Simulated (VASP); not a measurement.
Calculation: PBE GGA, VASP's PBE PAW potentials (set 64) (plane waves; VASP).

VASP ran on this input.

File POSCAR:
```
TiS2
1
    1.7391000000    -3.0122100000     0.0000000000
    1.7391000000     3.0122100000     0.0000000000
    0.0000000000     0.0000000000     5.8140000000
Ti S
1 2
Direct
  0.0000000000   0.0000000000   0.0000000000
  0.3333330000   0.6666670000   0.2500000000
  0.6666670000   0.3333330000   0.7500000000
```

### KPOINTS
```
Regular mesh
0
Gamma
9 9 5
```

INCAR:
```
SYSTEM=TiS2
PREC=Accurate; ENCUT=400; LREAL=.False.
LASPH=.True.
EDIFF=1E-6; NELM=100; ALGO=Normal
LMAXMIX=4
ISMEAR=1; SIGMA=0.1
GGA=PE
ISIF=2
LWAVE=.False.; LCHARG=.False.
```

POTCAR, in this order: Ti_sv S (PBE.64 set). Program: vasp_std.

Output

### OSZICAR
```
       N       E                     dE             d eps       ncg     rms          rms(c)
DAV:   1     0.182824310161E+03    0.18282E+03   -0.10406E+04  1600   0.124E+03
DAV:   2    -0.548162372263E+01   -0.18831E+03   -0.18584E+03  1784   0.340E+02
DAV:   3    -0.236160051120E+02   -0.18134E+02   -0.17974E+02  2528   0.100E+02
DAV:   4    -0.240338720498E+02   -0.41787E+00   -0.41769E+00  2112   0.157E+01
DAV:   5    -0.240511848749E+02   -0.17313E-01   -0.17312E-01  2544   0.269E+00    0.140E+01
DAV:   6    -0.212902612296E+02    0.27609E+01   -0.49127E+01  2312   0.527E+01    0.127E+01
DAV:   7    -0.202890792689E+02    0.10012E+01   -0.29982E+01  2296   0.368E+01    0.593E+00
DAV:   8    -0.199478694250E+02    0.34121E+00   -0.53482E+00  2064   0.174E+01    0.319E+00
DAV:   9    -0.198750189271E+02    0.72850E-01   -0.47390E-01  2048   0.535E+00    0.806E-01
DAV:  10    -0.198733588077E+02    0.16601E-02   -0.43534E-02  2120   0.164E+00    0.442E-01
DAV:  11    -0.198786569058E+02   -0.52981E-02   -0.48366E-02  2352   0.142E+00    0.543E-01
DAV:  12    -0.198735315396E+02    0.51254E-02   -0.35648E-02  2352   0.125E+00    0.527E-02
DAV:  13    -0.198736204409E+02   -0.88901E-04   -0.63285E-04  1848   0.201E-01    0.475E-02
DAV:  14    -0.198735861053E+02    0.34336E-04   -0.16105E-04  2264   0.928E-02    0.117E-02
DAV:  15    -0.198735851886E+02    0.91674E-06   -0.24046E-05  2296   0.278E-02    0.442E-03
DAV:  16    -0.198735854179E+02   -0.22935E-06   -0.63427E-07  1112   0.651E-03
   1 F= -.19873585E+02 E0= -.19873643E+02  d E =0.173018E-03
```

**OUTCAR**
```
------------------------ aborting loop because EDIFF is reached ----------------------------------------
  FORCE on cell =-STRESS in cart. coord.  units (eV):
  Direction    XX          YY          ZZ          XY          YZ          ZX
  --------------------------------------------------------------------------------------
  Total       -1.9640769     -1.9640775     -1.6063776      0.0000000      0.0000000     -0.0000000
  in kB      -51.6599817    -51.6599968    -42.2516236      0.0000000      0.0000000     -0.0000000
  external PRESSURE =     -48.5238674 kB  Pullay stress =       0.0000000 kB
  volume of cell :       60.91
      direct lattice vectors                 reciprocal lattice vectors
     1.739100000 -3.012210000  0.000000000     0.287505031 -0.165991083  0.000000000
     1.739100000  3.012210000  0.000000000     0.287505031  0.165991083  0.000000000
     0.000000000  0.000000000  5.814000000     0.000000000  0.000000000  0.171998624
  FREE ENERGIE OF THE ION-ELECTRON SYSTEM (eV)
  ---------------------------------------------------
  free  energy   TOTEN  =       -19.8735854179 eV

  energy  without entropy=      -19.8737584358  energy(sigma->0) =      -19.87364309
```
(Selected blocks of OUTCAR.)

OUTCAR:
```
 val. band max:        4.7582402603   @ k =   0.0000   0.0000   0.2000

 cond. band min:       4.8063389927   @ k =   0.0000   0.4444   0.4000


 Fermi energy:         4.7944543227

 k-point     1 :       0.0000    0.0000    0.0000
  band No.  band energies     occupation
      1     -53.0220      2.00000
      2     -29.2300      2.00000
      3     -29.1972      2.00000
      4     -29.1972      2.00000
      5      -8.6142      2.00000
      6      -7.1320      2.00000
      7      -0.2064      2.00000
      8       2.1928      2.00000
      9       2.1928      2.00000
     10       4.7252      1.91428
     11       4.8146      0.66631
     12       4.8146      0.66617
     13       5.2535     -0.00000
     14       5.2535     -0.00000
     15       5.6398     -0.00000
     16       7.9774      0.00000

 k-point     2 :       0.1111    0.0000    0.0000
  band No.  band energies     occupation
      1     -53.0210      2.00000
      2     -29.2278      2.00000
      3     -29.2087      2.00000
      4     -29.1998      2.00000
      5      -8.4841      2.00000
      6      -7.1017      2.00000
      7      -0.0385      2.00000
      8       1.9589      2.00000
      9       2.2366      2.00000
     10       3.8280      2.00000
     11       4.2961      2.00000
     12       4.6848      2.06492
     13       5.3773     -0.00000
     14       5.7108     -0.00000
     15       5.8659     -0.00000
     16       7.7659      0.00000

 k-point     3 :       0.2222    0.0000    0.0000
  band No.  band energies     occupation
      1     -53.0185      2.00000
      2     -29.2380      2.00000
      3     -29.2222      2.00000
      4     -29.2066      2.00000
      5      -8.1253      2.00000
      6      -7.0274      2.00000
      7       0.4323      2.00000
      8       1.4988      2.00000
      9       2.3254      2.00000
     10       2.3618      2.00000
     11       3.7296      2.00000
     12       4.2060      2.00000
     13       5.2467     -0.00000
...
```

The compound is TiS2 in the 1T layered structure. The cell was not relaxed at this level.
